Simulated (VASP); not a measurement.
# A slab model of 1T-ZrS2 bilayer, AB, part 2 of 3

Aim: model 1T-ZrS2 bilayer, AB by a slab and find how far its highest filled level lies below the vacuum.

VASP 6.6.1; PBEsol with D3(BJ); plane waves and PAW (S, Zr_sv).

So far. Step 2 (Surface relaxation): The run ended after 29 ionic steps, 0.587 eV below its first step, once forces and stress met EDIFFG = -0.02.

### 3. Potential and states of the slab

A static run writes the electrostatic potential without exchange and correlation (LVHAR), which is flat in the vacuum and gives the level to count from. The dipole correction cancels the field that unlike faces would set up across the vacuum.

INCAR

```
SYSTEM = ZrS2
PREC = Normal
ENCUT = 340
EDIFF = 1E-06
NELM = 120
ISMEAR = -1
SIGMA = 0.05
LREAL = .FALSE.
ALGO = Fast
GGA = PS
IVDW = 12
NBANDS = 40
LASPH = .TRUE.
LORBIT = 11
LWAVE = .FALSE.
LCHARG = .TRUE.
IDIPOL = 3
LDIPOL = .TRUE.
DIPOL = 0.5 0.5 0.5
LVHAR = .TRUE.
LVACPOTAV = .TRUE.
LELF = .TRUE.
NEDOS = 1500
```

POSCAR

```
ZrS2
1.0
    3.5975066516      0.0000000000      0.0000000000
   -1.7987533258      3.1155321505      0.0000000000
    0.0000000000      0.0000000000     27.3016082603
S Zr
4 2
Direct
    0.6666666667      0.3333333333      0.3418231662
    0.3333333333      0.6666666667      0.4488468890
    0.0000000000      0.0000000000      0.5511531110
    0.6666666667      0.3333333333      0.6581768338
    0.0000000000      0.0000000000      0.3954017141
    0.3333333333      0.6666666667      0.6045982859
```

KPOINTS

```
Automatic mesh
0
Gamma
12 12 1
0 0 0
```

KPOINTS_OPT

```
Line mode
14
Line-mode
Reciprocal
  0.00000000   0.00000000   0.00000000 GAMMA
  0.50000000   0.00000000   0.00000000 M

  0.50000000   0.00000000   0.00000000 M
  0.33333333   0.33333333   0.00000000 K

  0.33333333   0.33333333   0.00000000 K
  0.00000000   0.00000000   0.00000000 GAMMA
```

Potentials, in the order of the species: S and Zr_sv (PBE family, release 64).

The run is started by

```
$ mpirun -np 2 vasp_std
```

What it wrote:

```text
[banner, memory and clock lines left out]
running    2 mpi-ranks, on    1 nodes
 distrk:  each k-point on    2 cores,    1 groups
 distr:  one band on    1 cores,    2 groups

 POSCAR found type information on POSCAR S Zr
 POSCAR found :  2 types and       6 ions
 [... a notice as in an earlier step ...]

 LDA part: xc-table for (Slater+PW92), standard interpolation
 POSCAR, INCAR and KPOINTS ok, starting setup
 FFT: planning ... GRIDC
 FFT: planning ... GRID_SOFT
 FFT: planning ... GRID
 WAVECAR not read
 entering main loop
       N       E                     dE             d eps       ncg     rms          rms(c)
DAV:   1     0.299362662230E+03    0.29936E+03   -0.17655E+04  1768   0.721E+02
DAV:   2    -0.151263801958E+02   -0.31449E+03   -0.30149E+03  2008   0.221E+02
DAV:   3    -0.465296318143E+02   -0.31403E+02   -0.30952E+02  2296   0.576E+01
DAV:   4    -0.487621461636E+02   -0.22325E+01   -0.22202E+01  2464   0.137E+01
DAV:   5    -0.488237132359E+02   -0.61567E-01   -0.61561E-01  2136   0.194E+00    0.249E+01
RMM:   6    -0.451430408165E+02    0.36807E+01   -0.59345E+00  1776   0.860E+00    0.121E+01
RMM:   7    -0.449997014751E+02    0.14334E+00   -0.24297E+00  2074   0.472E+00    0.387E+00
RMM:   8    -0.450029967368E+02   -0.32953E-02   -0.39352E-01  2313   0.262E+00    0.782E-01
RMM:   9    -0.450047755500E+02   -0.17788E-02   -0.12155E-01  2548   0.115E+00    0.601E-01
RMM:  10    -0.450042699783E+02    0.50557E-03   -0.38211E-02  2423   0.706E-01    0.323E-01
RMM:  11    -0.450056599769E+02   -0.13900E-02   -0.16753E-02  2621   0.443E-01    0.325E-01
RMM:  12    -0.450062186215E+02   -0.55864E-03   -0.64243E-03  2614   0.235E-01    0.735E-02
RMM:  13    -0.450065405420E+02   -0.32192E-03   -0.27463E-03  2705   0.149E-01    0.271E-02
RMM:  14    -0.450068419290E+02   -0.30139E-03   -0.10711E-03  2786   0.919E-02    0.317E-02
RMM:  15    -0.450069720126E+02   -0.13008E-03   -0.43260E-04  2821   0.518E-02    0.130E-02
RMM:  16    -0.450071574164E+02   -0.18540E-03   -0.19521E-04  2738   0.401E-02    0.124E-02
WARNING in EDDRMM: call to ZHEGV failed, returncode =   8  4      8
RMM:  17    -0.450071915507E+02   -0.34134E-04   -0.87737E-05  2690   0.254E-02    0.102E-02
RMM:  18    -0.450072261863E+02   -0.34636E-04   -0.39151E-05  2448   0.166E-02    0.552E-03
WARNING in EDDRMM: call to ZHEGV failed, returncode =   6  3     10
RMM:  19    -0.450072596070E+02   -0.33421E-04   -0.18914E-05  2347   0.121E-02    0.118E-03
WARNING in EDDRMM: call to ZHEGV failed, returncode =   6  3     16
RMM:  20    -0.450072747609E+02   -0.15154E-04   -0.95949E-06  2109   0.825E-03    0.299E-03
RMM:  21    -0.450072791556E+02   -0.43947E-05   -0.42323E-06  1837   0.587E-03    0.211E-03
RMM:  22    -0.450072822374E+02   -0.30818E-05   -0.25264E-06  1709   0.482E-03    0.710E-04
RMM:  23    -0.450072837116E+02   -0.14743E-05   -0.17088E-06  1527   0.379E-03    0.385E-04
WARNING in EDDRMM: call to ZHEGV failed, returncode =   6  3     14
RMM:  24    -0.450072844947E+02   -0.78307E-06   -0.89770E-07  1406   0.311E-03
|                                                                             |
|           W    W    AA    RRRRR   N    N  II  N    N   GGGG   !!!           |
|           W    W   A  A   R    R  NN   N  II  NN   N  G    G  !!!           |
|           W    W  A    A  R    R  N N  N  II  N N  N  G       !!!           |
|           W WW W  AAAAAA  RRRRR   N  N N  II  N  N N  G  GGG   !            |
|           WW  WW  A    A  R   R   N   NN  II  N   NN  G    G                |
|           W    W  A    A  R    R  N    N  II  N    N   GGGG   !!!           |
|                                                                             |
|     Did not find any points to average over, which means that no vacuum     |
|     field-free region was found. Please increase the size of  your cell     |
|     in the dimension of the dipole correction to obtain accurate            |
|     workfunction values.                                                    |
|                                                                             |

   1 F= -.46607429E+02 E0= -.46607409E+02  d E =-.394383E-04
 Start KPOINTS_OPT (optional k-point list driver)
k-point batch [1-19\42]
       N       E                     dE             ncg
DAV:   1    -0.759406666677E+04   -0.22041E+05     1808
DAV:   2    -0.133105883234E+05   -0.57165E+04     1968
DAV:   3    -0.139177501738E+05   -0.60716E+03     2256
DAV:   4    -0.139621450233E+05   -0.44395E+02     2392
DAV:   5    -0.139632495963E+05   -0.11046E+01     2112
DAV:   6    -0.139632624177E+05   -0.12821E-01     2104
DAV:   7    -0.139632628009E+05   -0.38325E-03     2304
DAV:   8    -0.139632628084E+05   -0.74336E-05     1976
DAV:   9    -0.139632628086E+05   -0.21802E-06     1456
[...]
k-point batch [39-42\42]
       N       E                     dE             ncg
DAV:   1     0.149172141293E+05   -0.16022E+04      376
DAV:   2     0.135754891966E+05   -0.13417E+04      392
DAV:   3     0.134317171780E+05   -0.14377E+03      496
DAV:   4     0.134213981433E+05   -0.10319E+02      488
DAV:   5     0.134209624383E+05   -0.43571E+00      464
DAV:   6     0.134209563572E+05   -0.60811E-02      496
DAV:   7     0.134209561955E+05   -0.16167E-03      464
DAV:   8     0.134209561919E+05   -0.36288E-05      504
DAV:   9     0.134209561918E+05   -0.64989E-07      296
```

Elapsed: 1.9 min, on 2 MPI ranks of AMD EPYC 7R43, shared host; peak memory 0.39 GiB; 3.7 min of CPU time.

OUTCAR, selected parts (step 3):

```text
  LATTYP: Found a hexagonal cell.
 ALAT       =     3.5975066516
 C/A-ratio  =     7.5890362143

 Found     19 irreducible k-points:

   k-points           NKPTS =     19   k-points in BZ     NKDIM =     19   number of bands    NBANDS=     40

   dimension x,y,z NGX =    16 NGY =   16 NGZ =  126
   dimension x,y,z NGXF=    32 NGYF=   32 NGZF=  252

   ENCUT  =  340.0 eV  24.99 Ry    5.00 a.u.   5.41  5.41 41.05*2*pi/ulx,y,z

   NELECT =      48.0000    total number of electrons

 E-fermi :  -1.1341

 k-point     1 :       0.0000    0.0000    0.0000
  band No.  band energies     occupation
    ...
     20      -1.8768      2.00000
     21      -1.5796      1.99973
     22      -1.5796      1.99973
     23      -1.4628      1.99721
     24      -1.4628      1.99721
     25       0.1023      0.00000
     26       0.1023      0.00000
     27       0.1241      0.00000
     28       0.1241      0.00000
     29       0.9662      0.00000
    ...

 k-point     2 :       0.0833    0.0000    0.0000
  band No.  band energies     occupation
    ...
     20      -2.1369      2.00000
     21      -1.9678      2.00000
     22      -1.8088      2.00000
     23      -1.7515      1.99999
     24      -1.6833      1.99997
     25       0.1498      0.00000
     26       0.2136      0.00000
     27       0.3586      0.00000
     28       0.4125      0.00000
     29       1.0569      0.00000
    ...

 Edisp (eV)   -1.60014

  Total      -0.20231    -0.20231    -0.29577     0.00000     0.00000     0.00000
  in kB      -1.05928    -1.05928    -1.54860     0.00000     0.00000     0.00000
  external pressure =       -1.22 kB  Pullay stress =        0.00 kB

  energy-cutoff  :      340.00
  volume of cell :      306.00
      direct lattice vectors                 reciprocal lattice vectors
     3.597506652  0.000000000  0.000000000     0.277970299  0.160486227  0.000000000
    -1.798753326  3.115532150  0.000000000     0.000000000  0.320972454  0.000000000
     0.000000000  0.000000000 27.301608260     0.000000000  0.000000000  0.036627879

 POSITION                                       TOTAL-FORCE (eV/Angst)
 -----------------------------------------------------------------------------------
      1.79875      1.03851      9.33232         0.000000      0.000000      0.002210
     -0.00000      2.07702     12.25424        -0.000000      0.000000     -0.006028
      0.00000      0.00000     15.04737         0.000000     -0.000000      0.006028
      1.79875      1.03851     17.96929        -0.000000      0.000000     -0.002210
      0.00000      0.00000     10.79510         0.000000      0.000000      0.000145
     -0.00000      2.07702     16.50651        -0.000000      0.000000     -0.000145
 -----------------------------------------------------------------------------------
    total drift:                                0.000003     -0.000003     -0.000000

  FREE ENERGIE OF THE ION-ELECTRON SYSTEM (eV)
  ---------------------------------------------------
  free  energy   TOTEN  =       -46.6074291376 eV

  energy  without entropy=      -46.6073896993  energy(sigma->0) =      -46.60740942

 vacuum level on the upper side and lower side of the slab         4.804         4.804

 total charge
# of ion       s       p       d       tot
------------------------------------------
    1        1.340   2.400   0.000   3.740
    2        1.343   2.397   0.000   3.740
    3        1.343   2.397   0.000   3.740
    4        1.340   2.400   0.000   3.740
    5        2.178   6.028   1.494   9.700
    6        2.178   6.028   1.494   9.700
--------------------------------------------------
tot          9.722  21.649   2.989  34.360

[... 3 parts as in an earlier step ...]

[... 7 further parts left out ...]
```

This step gave:

| Property | Result |
| --- | --- |
| electronic cycles | 24 |
| free energy (TOTEN) | -46.61 eV |
| Fermi energy | -1.134 eV |
| least gap on mesh and path | 0.6919 eV |
| least direct gap on mesh and path | 1.565 eV |
| vacuum levels | 4.804, 4.804 eV |
| ionisation potentials of the upper and lower face | 6.267, 6.267 eV |
| electron affinities of the upper and lower face | 5.575, 5.575 eV |

The electronic bands at the labelled points (eV, zero at the valence-band top; v1 is the highest filled band, c1 the lowest empty one):

| point | v4 | v3 | v2 | v1 | c1 | c2 | c3 | c4 |
| --- | --- | --- | --- | --- | --- | --- | --- | --- |
| Γ | -0.12 | -0.12 | 0.00 | 0.00 | 1.57 | 1.57 | 1.59 | 1.59 |
| 0.46 of the way | -0.98 | -0.84 | -0.67 | -0.45 | 1.25 | 1.50 | 2.69 | 2.78 |
| M | -1.42 | -1.21 | -1.10 | -0.90 | 0.69 | 1.09 | 3.49 | 3.50 |
| 0.46 of the way | -1.86 | -1.77 | -1.58 | -1.13 | 1.43 | 1.76 | 3.33 | 3.43 |
| K | -2.03 | -2.01 | -1.46 | -1.46 | 2.40 | 2.40 | 2.98 | 3.13 |
| 0.46 of the way | -1.92 | -1.70 | -0.81 | -0.61 | 1.90 | 2.02 | 2.18 | 2.49 |
| Γ | -0.12 | -0.12 | 0.00 | 0.00 | 1.57 | 1.57 | 1.59 | 1.59 |

Of the projections kept (S, Zr), the largest for each band there; the rest of the weight can lie on other orbitals:

| point | v4 | v3 | v2 | v1 | c1 | c2 | c3 | c4 |
| --- | --- | --- | --- | --- | --- | --- | --- | --- |
| Γ | S 0.98 | S 0.98 | S 0.98 | S 0.98 | Zr 0.98 | Zr 0.98 | Zr 0.98 | Zr 0.98 |
| M | S 0.91 | S 0.94 | S 0.94 | S 0.94 | Zr 0.80 | Zr 0.78 | Zr 1.00 | Zr 1.00 |
| K | S 0.74 | S 0.73 | S 0.83 | S 0.83 | Zr 0.96 | Zr 0.96 | Zr 0.81 | Zr 0.79 |
| Γ | S 0.98 | S 0.98 | S 0.98 | S 0.98 | Zr 0.98 | Zr 0.98 | Zr 0.98 | Zr 0.98 |

The density of states has structure finer than the step of the table below, so its rows give means over 0.5 eV, whole bins alone (the curve runs from -12.0 to 8.64 eV). Peaks (eV: height): total -11.38: 10.9, -3.42: 9.26, -2.48: 11.7, 3.68: 7.85; S s -11.38: 7.18; S p -3.42: 3.14, -2.48: 4.51, -2.06: 2.96, -1.11: 3.71; Zr s -3.94: 0.195, -3.51: 0.194, 7.87: 0.217, 8.39: 0.395; Zr p -11.38: 0.235, -3.34: 0.174, -1.11: 0.175, 8.30: 0.145.

Means over bins of 0.086 eV. The density of states by energy, zero at the valence-band top; means over each step; values in states/eV/cell:

| energy (eV) | total | S s | S p | Zr s | Zr p | Zr d |
| --- | --- | --- | --- | --- | --- | --- |
| -11.5 | 9.61 | 6.24 | 0.0384 | 0.0348 | 0.171 | 0.258 |
| -11.0 | 1.68 | 1.11 | 0.00564 | 0.00239 | 0.0474 | 0.0182 |
| -10.5 | 2.3e-4 | 1.5e-4 | 0 | 0 | 0 | 0 |
| -10.0 | 0 | 0 | 0 | 0 | 0 | 0 |
| -9.5 | 0 | 0 | 0 | 0 | 0 | 0 |
| -9.0 | 0 | 0 | 0 | 0 | 0 | 0 |
| -8.5 | 0 | 0 | 0 | 0 | 0 | 0 |
| -8.0 | 0 | 0 | 0 | 0 | 0 | 0 |
| -7.5 | 0 | 0 | 0 | 0 | 0 | 0 |
| -7.0 | 0 | 0 | 0 | 0 | 0 | 0 |
| -6.5 | 0 | 0 | 0 | 0 | 0 | 0 |
| -6.0 | 0 | 0 | 0 | 0 | 0 | 0 |
| -5.5 | 0 | 0 | 0 | 0 | 0 | 0 |
| -5.0 | 0.0618 | 2.5e-4 | 0.0186 | 0.00387 | 3.5e-5 | 0.00551 |
| -4.5 | 1.78 | 0.0167 | 0.543 | 0.101 | 0.00523 | 0.169 |
| -4.0 | 4.16 | 0.0405 | 1.33 | 0.165 | 0.0318 | 0.453 |
| -3.5 | 6.96 | 0.0854 | 2.35 | 0.140 | 0.118 | 0.820 |
| -3.0 | 6.03 | 0.0633 | 2.15 | 0.0688 | 0.0903 | 0.909 |
| -2.5 | 8.72 | 0.0637 | 3.32 | 0.0597 | 0.0769 | 1.71 |
| -2.0 | 5.67 | 0.0882 | 2.27 | 0.0435 | 0.0982 | 0.719 |
| -1.5 | 5.10 | 0.0555 | 2.29 | 0.0271 | 0.114 | 0.378 |
| -1.0 | 5.95 | 0.0368 | 2.91 | 0.0136 | 0.130 | 0.315 |
| -0.5 | 3.04 | 0.0139 | 1.60 | 0.00342 | 0.0476 | 0.128 |
| 0.0 | 0.513 | 0.00111 | 0.288 | 4.8e-5 | 0.00587 | 0.0141 |
| 0.5 | 0.154 | 0.00127 | 0.0168 | 0.00157 | 2.8e-5 | 0.0695 |
| 1.0 | 1.48 | 0.0106 | 0.179 | 0.0160 | 0.00276 | 0.678 |
| 1.5 | 3.48 | 0.0196 | 0.389 | 0.0316 | 0.00736 | 1.78 |
| 2.0 | 3.52 | 0.00856 | 0.397 | 0.0170 | 0.00906 | 1.92 |
| 2.5 | 3.10 | 0.00737 | 0.419 | 0.0122 | 0.00660 | 1.68 |
| 3.0 | 4.48 | 0.0103 | 0.554 | 0.00822 | 0.00758 | 2.65 |
| 3.5 | 6.36 | 0.0118 | 0.433 | 0.0533 | 0.00468 | 4.55 |
| 4.0 | 1.48 | 0.00282 | 0.0852 | 0.0267 | 6.2e-4 | 1.09 |
| 4.5 | 2.97 | 0.104 | 0.265 | 0.00312 | 0.00776 | 1.39 |
| 5.0 | 5.34 | 0.120 | 0.744 | 0.00406 | 0.0127 | 2.53 |
| 5.5 | 3.37 | 0.0882 | 0.498 | 0.00477 | 0.00765 | 1.64 |
| 6.0 | 3.44 | 0.157 | 0.311 | 0.0224 | 0.0187 | 1.42 |
| 6.5 | 3.70 | 0.136 | 0.272 | 0.0551 | 0.0389 | 0.959 |
| 7.0 | 3.86 | 0.129 | 0.205 | 0.111 | 0.0656 | 0.270 |
| 7.5 | 4.67 | 0.150 | 0.257 | 0.145 | 0.0971 | 0.237 |
| 8.0 | 4.82 | 0.138 | 0.276 | 0.186 | 0.0979 | 0.233 |

The planar average of the electrostatic potential oscillates, so the rows of the table below give means over windows of 1 Å about each position, cut where the curve ends. Its maxima inside the range that stand out by 2 % of the span (Å: eV): 10.0: -6.98, 11.6: -7.11, 13.7: 5.00, 15.7: -7.11, 17.3: -6.98. Its minima: 9.4: -10.5, 10.8: -14.4, 12.1: -10.5, 15.2: -10.5, 16.5: -14.4, 17.9: -10.5.

Zero at the Fermi level. Table of planar average of the electrostatic potential by height; means over each step:

| height (Å) | planar average of the electrostatic potential (eV) |
| --- | --- |
| 0 | 5.94 |
| 1 | 5.94 |
| 2 | 5.94 |
| 3 | 5.94 |
| 4 | 5.94 |
| 5 | 5.94 |
| 6 | 5.94 |
| 7 | 5.90 |
| 8 | 5.05 |
| 9 | -5.19 |
| 10 | -8.95 |
| 11 | -12.3 |
| 12 | -8.84 |
| 13 | 0.479 |
| 14 | 3.46 |
| 15 | -8.11 |
| 16 | -10.4 |
| 17 | -10.4 |
| 18 | -8.14 |
| 19 | 3.57 |
| 20 | 5.85 |
| 21 | 5.94 |
| 22 | 5.94 |
| 23 | 5.94 |
| 24 | 5.94 |
| 25 | 5.94 |
| 26 | 5.94 |
| 27 | 5.94 |

Density of states in the PAW spheres, an atom over height of the layer and energy from the Fermi level.

Ten even steps from '_' (0.00 states/eV) to '@' (0.97 states/eV), each cell a mean:
```
__..____..__
____________
..__....__..
--__----__--
**..****..**
%%::%%%%::%%
==::++++::==
##==++++==##
@@@@####@@@@
############
**++++++++**
++++++++++++
::--====--::
....::::....
____________
____________
____________
____________
____________
____________
____________
____________
```
Columns: height of the layer (Å) from 9.3 to 18 (not evenly spaced); rows upwards: energy from the Fermi level (eV) from -7.9 to 0.5.

Electrostatic potential energy in the ca plane at fractional y = 0.000, with atoms of S and Zr within 0.2 Å of it. With pseudopotentials it is smooth inside the atoms' cores, unlike the true potential.

Values in eV, 5 rows by 16 columns, each cell a mean:
```
  5   5   5   5   5   5   4  -2 -46 -40   0   4 -21 -43  -1   2
  5   5   5   5   5   5   3  -1  -8  -7   0   4   2  -3  -5  -2
  5   5   5   5   5   5   3  -2   0  -1  -2   3   4   0 -11  -5
  5   5   5   5   5   5   4   0 -16 -14   0   4  -2  -9  -3  -1
  5   5   5   5   5   5   4  -3 -53 -46  -1   3 -29 -53  -1   2
```
Columns run along c (16.0 Å, from fractional 0.08 to 0.66 of the cell; values clipped at the 3rd and 97th percentile), rows up along a (3.6 Å). Atoms in or near the plane, at fractional coordinates: S at (0.55, 0.00), Zr at (0.40, 0.00).

ELF in the ca plane at fractional y = 0.000, with atoms of S and Zr within 0.2 Å of it. It is the smooth field of the valence electrons, not physical close to the nuclei.

Values, 5 rows by 16 columns, each cell a mean:
```
0.00 0.00 0.00 0.00 0.07 0.01 0.08 0.16 0.64 0.56 0.15 0.18 0.82 0.73 0.45 0.14
0.00 0.00 0.00 0.00 0.00 0.13 0.43 0.65 0.27 0.31 0.65 0.20 0.46 0.56 0.16 0.42
0.00 0.00 0.00 0.00 0.01 0.11 0.59 0.78 0.39 0.47 0.78 0.31 0.12 0.18 0.15 0.51
0.00 0.00 0.00 0.00 0.00 0.04 0.31 0.50 0.32 0.32 0.50 0.16 0.64 0.72 0.23 0.34
0.00 0.00 0.00 0.00 0.02 0.00 0.04 0.10 0.71 0.63 0.08 0.21 0.83 0.62 0.51 0.10
```
Columns run along c (16.0 Å, from fractional 0.08 to 0.66 of the cell), rows up along a (3.6 Å). Atoms in or near the plane, at fractional coordinates: S at (0.55, 0.00), Zr at (0.40, 0.00).

Valence density in the ca plane at fractional y = 0.000, with atoms of S and Zr within 0.2 Å of it. It is the smooth field of the valence electrons, not physical close to the nuclei.

Ten steps, logarithmic in the rise over the least value, from '0' (0.0 e/Å³) to '9' (5.5 e/Å³), each cell a mean:
```
00000000000000000011237999742111246656542211
00000000000000000012235777532211135666532222
00000000000000000123333444333321123444433333
00000000000000000123443323344431111223334444
00000000000000000134443323344432111122344444
00000000000000000123443333344321112333333344
00000000000000000112334565433221124555433223
00000000000000000011236898632111245666542221
00000000000000000001237999742111246526643211
```
Columns run along c (16.0 Å, from fractional 0.08 to 0.66 of the cell), rows up along a (3.6 Å). Atoms in or near the plane, at fractional coordinates: S at (0.55, 0.00), Zr at (0.40, 0.00).

The map of layer states is cut here 0.5 eV above the Fermi level, so it leaves out the states above that.

The vacuum level lies 6.27 eV above the highest filled level at the upper face; both faces agree, as the slab has next to no dipole.

The program found no field-free point at its default tolerance, but its printed level agrees with the flat part of the planar average.

[end of part 2 of 3]

[Lines on the potential files, build, host, timing and source positions are cut from VASP's logs without a mark.]

[Logs are printed without paths, hosts, clocks, repeated set-up lines and the standing remarks that a program may print on its own settings, such as how far it seeks lower states.]

[Hosts, paths, dates, database ids (printed as entryN), source tags and the programs' standing remarks are cut or masked in the printed files.]

[Runs that stopped without an error message from VASP are left out.]

[In band tables of VASP the shares of atoms and orbitals are scaled to a sum of 1 inside the atoms' spheres.]
